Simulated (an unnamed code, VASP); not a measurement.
# NaLuSe2 (CuAu-ordered zincblende type (invented)) in two plane-wave programs, part 2 of 2

Aim: how closely do two programs agree when they are given the same cell, functional and k mesh? The cell is generated by rule, not measured, and may not be a known phase. The cell is taken from a series of runs on this material, whose earlier steps may have relaxed, scaled, displaced or heated it; both programs get it as it stands.

VASP 6.6.1 and the unnamed code.

So far. Step 2 (VASP: single point, PBE0): The data set Lu_3 holds the 4f electrons frozen in the core, so no f bands or f moments appear. The k-mesh is coarse for unscreened exact exchange, which converges slowly with it.

**3. The unnamed code: single point, PBE0**

Level of this step: the unnamed code beside VASP: Kohn-Sham DFT, plane waves, PBE0 (unnamed code).

The unnamed code runs on its default PAW (the set named soft_2) files.

The same cell, functional, mesh and smearing now go to the unnamed code, which takes its cutoff from its data sets.

Contents of input.yaml:

```yaml
crystal:
  lattice:
    - [4.3145705603, 0.0, 0.0]
    - [0.0, 4.3145705603, 0.0]
    - [0.0, 0.0, 6.8505485975]
  atoms:
    - { symbol: Na, position: [0.0, 0.0, 0.0] }
    - { symbol: Lu, position: [0.5, 0.5, 0.5] }
    - { symbol: Se, position: [0.0, 0.5, 0.2749639421] }
    - { symbol: Se, position: [0.5, 0.0, 0.7250360579] }
kpoints:
  mp_grid: { grid: [4, 4, 4] }
hamiltonian:
  xc: pbe0
scf:
  occupations: { method: gaussian, width: 0.01 }
  n_extra_bands: 6
output:
  eigenvalues: true
  eigenstates:
    kpoints:
      - [0.0, 0.0, 0.0]
      - [-0.5, -0.5, 0.0]
      - [0.0, 0.0, -0.5]
      - [-0.5, -0.5, 0.0]
      - [-0.020534488, 0.001648559, 0.0]
      - [0.0, 0.0, -0.03270896]
      - [0.020534488, -0.001648559, 0.0]
      - [0.0, 0.0, 0.03270896]
```

Command:

```sh
> dft run input.yaml --threads 4 --pin off --max-ram 9216MiB --backend cpu --events-out ev --progress --plain --runs-dir out
```

Numbers of over 12 decimals in the logs are rounded to 6 here.

Log:

```text
scf.n_extra_bands = 6 over 33 filled bands (N_el = 66.0): the run solves 39 bands
Engine: dft, aarch64-unknown-linux-gnu
Pseudopotentials: kind: paw
Pseudopotential: Na, paw, valence charge 9, recommended cutoff 420 eV (normal), Na.paw
Pseudopotential: Lu, paw, valence charge 25, recommended cutoff 420 eV (normal), Lu.paw
Pseudopotential: Se, paw, valence charge 16, recommended cutoff 420 eV (normal), Se.paw
Functional definition: PBE0
  parameter a = 0.25
  parameter kappa = 0.804
  parameter beta = 0.066725
  exchange = (1 - a)*pbe_x(kappa = kappa, mu = beta*pi^2/3) + a*exact_x
  correlation = pbe_c(beta = beta)
Crystal: 4 atoms, lattice volume = 127.527 Å³
Basis set: ecut = 420 eV, 2495 PW (Γ)
Bands: 39, of which v1, the nominal top of the filled ones, is band 33 counted from 1 (32 counted from 0)
Symmetry: 8 space group operations
Space group: P-4m2 (ITA 115), of the structure as read, at distance tolerance 5.0e-5 Å
k-points: 18 of 64 (time reversal used)
Non-local potential: Na, projectors of the file, l = 0: 3, l = 1: 2, l = 2: 1
Non-local potential: Lu, projectors of the file, l = 0: 3, l = 1: 2, l = 2: 2, l = 3: 3
Non-local potential: Se, projectors of the file, l = 0: 2, l = 1: 2, l = 2: 3, l = 3: 1
PAW form: soft (Blöchl's): semilocal exchange-correlation on the pseudo side does not see the compensation charge
PAW frozen core: Na, regenerated for the run's functional, and the local potential with it (the file was generated under x = pbe(κ = 0.804, μ = 0.219515), c = pbe(β = 0.066725))
PAW frozen core: Lu, regenerated for the run's functional, and the local potential with it (the file was generated under x = pbe(κ = 0.804, μ = 0.219515), c = pbe(β = 0.066725))
PAW frozen core: Se, regenerated for the run's functional, and the local potential with it (the file was generated under x = pbe(κ = 0.804, μ = 0.219515), c = pbe(β = 0.066725))
PAW one-centre angular grid: Na, 110 points (default); XC on 64 Gauss nodes
PAW one-centre angular grid: Lu, 590 points (default); XC on 64 Gauss nodes
PAW one-centre angular grid: Se, 590 points (default); XC on 64 Gauss nodes
Initial density: superposition of atomic densities (neutral atoms: chi_scale 0, normalization atom), corrected by the library's trained network
Initial wavefunctions: pseudopotential atomic-orbital guess
Functional: x = pbe(κ = 0.804, μ = 0.219515), c = pbe(β = 0.066725), warm-up for x = 0.75 pbe(κ = 0.804, μ = 0.219515) + 0.25 exact, c = pbe(β = 0.066725)
SCF iter   1: F=—  HF=-27162.664959 eV  |F-HF|=—  |Δ(HF+E_count)|=         —  Δρ=1.14e-3  dr2=1.69e-3  ethr=1.77e-3  ⟨swp⟩=7.0  Hψ=2760  notcnv=0
preconditioner: auto → none  [insulator: Δε(μ)=2.770 eV  Ē_g=11.613 eV  σ=0.010 eV  W_gap=1.00  n_scr=36 (ndim 8)  ℏωp=19.7 eV  f_vac=0.256  D(μ)=0.00/eV (n_scr^D=0)]
SCF iter   2: F=—  HF=-27162.665255 eV  |F-HF|=—  |Δ(HF+E_count)|=   2.96e-4  Δρ=7.77e-4  dr2=8.51e-4  ethr=2.56e-6  ⟨swp⟩=4.3  Hψ=2562  notcnv=0
SCF iter   3: F=-27162.664815 eV  HF=-27162.664766 eV  |F-HF|=4.94e-5  |Δ(HF+E_count)|=   4.89e-4  Δρ=2.92e-4  dr2=9.79e-5  ethr=1.29e-6  ⟨swp⟩=4.0  Hψ=1898  notcnv=0
SCF 1 stopped early in 3 iterations: F = -27162.664815 eV  dr2 = 9.79e-5
  greatest PAW one-centre occupation: 1.000 electrons in one spin orbital (limit 2), on the Se atom at site 3 (counted from 0), in its partial waves of l = 2
Initial density: handed on by an earlier stage of this run
Initial wavefunctions: those handed on with the density
Functional: x = 0.75 pbe(κ = 0.804, μ = 0.219515) + 0.25 exact, c = pbe(β = 0.066725)
Frozen-core exchange: fock
SCF iter   1: F=—  HF=-27163.933358 eV  |F-HF|=—  |Δ(HF+E_count)|=         —  Δρ=6.50e-3  dr2=4.41e-2  ethr=1.48e-6  ⟨swp⟩=6.5  Hψ=3239  notcnv=0
preconditioner: auto → none  [insulator: Δε(μ)=4.383 eV  Ē_g=12.004 eV  σ=0.010 eV  W_gap=1.00  n_scr=36 (ndim 8)  ℏωp=18.0 eV  f_vac=0.254  D(μ)=0.00/eV (n_scr^D=0)]
SCF iter   2: F=—  HF=-27163.864188 eV  |F-HF|=—  |Δ(HF+E_count)|=   6.92e-2  Δρ=3.99e-3  dr2=1.88e-2  ethr=1.48e-6  ⟨swp⟩=5.0  Hψ=2896  notcnv=0
SCF iter   3: F=—  HF=-27163.846526 eV  |F-HF|=—  |Δ(HF+E_count)|=   1.77e-2  Δρ=1.13e-3  dr2=3.25e-3  ethr=1.48e-6  ⟨swp⟩=5.0  Hψ=2350  notcnv=0
SCF iter   4: F=—  HF=-27163.869755 eV  |F-HF|=—  |Δ(HF+E_count)|=   2.32e-2  Δρ=9.12e-4  dr2=1.58e-3  ethr=1.25e-6  ⟨swp⟩=5.0  Hψ=2598  notcnv=0
iter 5 solved again at ethr=6.98e-8 eV; its pass at ethr=1.25e-6 eV (dr2=4.61e-5 eV) is discarded
SCF iter   5: F=—  HF=-27163.868837 eV  |F-HF|=—  |Δ(HF+E_count)|=   9.18e-4  Δρ=2.27e-4  dr2=1.22e-4  ethr=6.98e-8  ⟨swp⟩=2.0  Hψ=3327  notcnv=0
SCF iter   6: F=—  HF=-27163.869309 eV  |F-HF|=—  |Δ(HF+E_count)|=   4.72e-4  Δρ=1.55e-4  dr2=9.24e-5  ethr=6.98e-8  ⟨swp⟩=4.3  Hψ=2064  notcnv=0
SCF iter   7: F=-27163.869282 eV  HF=-27163.869284 eV  |F-HF|=1.56e-6  |Δ(HF+E_count)|=   2.50e-5  Δρ=2.54e-5  dr2=6.49e-6  ethr=6.98e-8  ⟨swp⟩=3.9  Hψ=1472  notcnv=0
SCF 2 stopped early in 7 iterations: F = -27163.869282 eV  dr2 = 6.49e-6
hybrid outer 1: dexx = +2.532e-2 eV, tail = 5.25e-4 eV
Frozen-core exchange: fock
SCF iter   1: F=—  HF=-27163.868808 eV  |F-HF|=—  |Δ(HF+E_count)|=         —  Δρ=5.47e-5  dr2=4.45e-6  ethr=3.98e-6  ⟨swp⟩=3.7  Hψ=1441  notcnv=0
preconditioner: auto → none  [insulator: Δε(μ)=4.397 eV  Ē_g=11.649 eV  σ=0.010 eV  W_gap=1.00  n_scr=36 (ndim 8)  ℏωp=18.0 eV  f_vac=0.258  D(μ)=0.00/eV (n_scr^D=0)]
SCF iter   2: F=—  HF=-27163.868812 eV  |F-HF|=—  |Δ(HF+E_count)|=   3.53e-6  Δρ=3.11e-5  dr2=8.66e-7  ethr=6.16e-9  ⟨swp⟩=4.1  Hψ=2410  notcnv=0
SCF iter   3: F=—  HF=-27163.868814 eV  |F-HF|=—  |Δ(HF+E_count)|=   2.24e-6  Δρ=1.59e-5  dr2=2.19e-7  ethr=7.81e-10  ⟨swp⟩=4.2  Hψ=2019  notcnv=0
SCF iter   4: F=-27163.868814 eV  HF=-27163.868814 eV  |F-HF|=5.14e-9  |Δ(HF+E_count)|=   3.77e-9  Δρ=4.96e-6  dr2=2.63e-8  ethr=2.76e-10  ⟨swp⟩=3.0  Hψ=1425  notcnv=0
SCF 3 converged in 4 iterations: F = -27163.868814 eV  dr2 = 2.63e-8
  greatest PAW one-centre occupation: 1.000 electrons in one spin orbital (limit 2), on the Se atom at site 2 (counted from 0), in its partial waves of l = 2
hybrid outer 2: dexx = +2.457e-6 eV, tail = 3.11e-7 eV, Δε = 4.52e-3 eV (about 2.89e-4 eV left of the loop's levels)
NSCF: frozen V_eff on 8 k-points
hybrid SCF converged: 2 outer / 11 inner (+3 warm-up), last move |dexx| = 2.46e-6 eV, tail = 3.11e-7 eV
Stability not checked: this state was not tested for a lower state beside it, because the functional holds exact exchange (a hybrid, or Hartree-Fock), whose exchange loop this test does not read (fock_operator; see scf.lower_state_search)
Free energy (F): -27163.868814 eV
Frozen-core exchange: fock
Harris-Foulkes:  -27163.868814 eV  (|F-HF|=5.14e-9)
Internal energy: -27163.868814 eV  (E = F + TS)
E sigma→0 (E₀):  -27163.868814 eV
Fermi energy:    5.826618 eV
--- Per-component energies (eV) ---
  E_band       = -1427.603113
  E_kinetic    = 774.028679
  E_local      = -15757.004183  (includes V_loc(G=0)·N_el)
  E_nonlocal   = -513.289774
  E_hartree    = 7012.167883
  E_xc         = -358.865096
  E_vxc        = -389.565402  (∫ρ·V_xc dr)
  E_exx        = -313.829732  (= α·E_x^exact, valence–valence)
  E_paw        = -11239.710273  (= ΣΔE_a)
  E_vpaw       = 1061.554149  (= ΣTr[D̂ρ^β])
  E_aug_tail   = -0.001169  (compensation charges beyond the density's cutoff)
  E_ewald      = -6766.782816
  E_core_change = -0.582334  (= ΣΔE_core)
  E_smearing   = -0.000000  (= −TS)
  E_closure    = -0.000000  (closes the sum)
  Σ components = -27163.868814   (vs F -27163.868814, Δ=-3.64e-12)
--- Band table (eV; the first three rows and the last of 18) ---
  k-point 0: bands = [... 29 lower, 2.4179, 2.5059, 3.5764, 3.5764, 8.0256, 8.9806, 9.1534, 10.1603, ... 2 higher]
  k-point 1: bands = [... 29 lower, 2.3993, 2.3993, 3.6024, 3.6024, 8.3634, 9.2287, 9.3563, 10.1639, ... 2 higher]
  k-point 2: bands = [... 29 lower, 2.3813, 2.3813, 3.6276, 3.6276, 8.6648, 9.5114, 10.1503, 10.1676, ... 2 higher]
  k-point 17: bands = [... 29 lower, 2.1919, 2.7030, 2.8770, 2.8770, 8.3150, 8.3150, 10.1267, 10.2578, ... 2 higher]
```

Run time: 84 s. Hardware: 4 threads of Arm Neoverse V1, shared host; peak memory 3.1 GiB.

In the SCF lines HF is the Harris–Foulkes energy and dr2 the Hartree energy of the density residual, in eV; the loop may stop once dr2 is under the threshold and the program's other checks hold. Hψ counts applications of the Hamiltonian.

**4. Differences**

Known differences besides the potentials themselves: exact exchange at q = 0 is treated differently, which shows on coarse meshes; VASP keeps PBE cores, the unnamed code makes them for the functional; the data sets hold 66 valence electrons in the unnamed code (on its default PAW (the set named soft_2) files) and 28 in VASP; the cutoff is 420 eV in the unnamed code and 400 eV in VASP; VASP takes a coarser grid for exact exchange (PRECFOCK = Fast). Total energies have different zeros and are not compared.

Both answers:

```
              quantity  unnamed  VASP  difference
gap on the k mesh (eV)   4.398  4.399      -0.001
```

A gap on the mesh is an upper bound, since the band edges may lie between its points.

**5. Summary of results**

```yaml
difference_in_gap_on_the_k_mesh_single_point_pbe0: -6.7e-4 eV
```

In words: The difference in gap on the k mesh is -6.7e-4 eV (single point, PBE0), within the 0.08 eV picked in this series as the mark of a large difference. The data sets hold unlike numbers of valence electrons (66 in the unnamed code and 28 in VASP), so part of the differences may come from the potentials. Such differences can come from data sets, numerical settings and the points named under the comparisons, not from the functional's error against experiment.

[Lines on the potential files, build, host, timing and source positions are cut from VASP's logs without a mark.]

[Logs are printed without paths, hosts, clocks, repeated set-up lines and the standing remarks that a program may print on its own settings, such as how far it seeks lower states.]

[Hosts, paths, dates, database ids (printed as entryN), source tags and the programs' standing remarks are cut or masked in the printed files.]

[VASP runs that did not converge can be left out without a line of their own.]
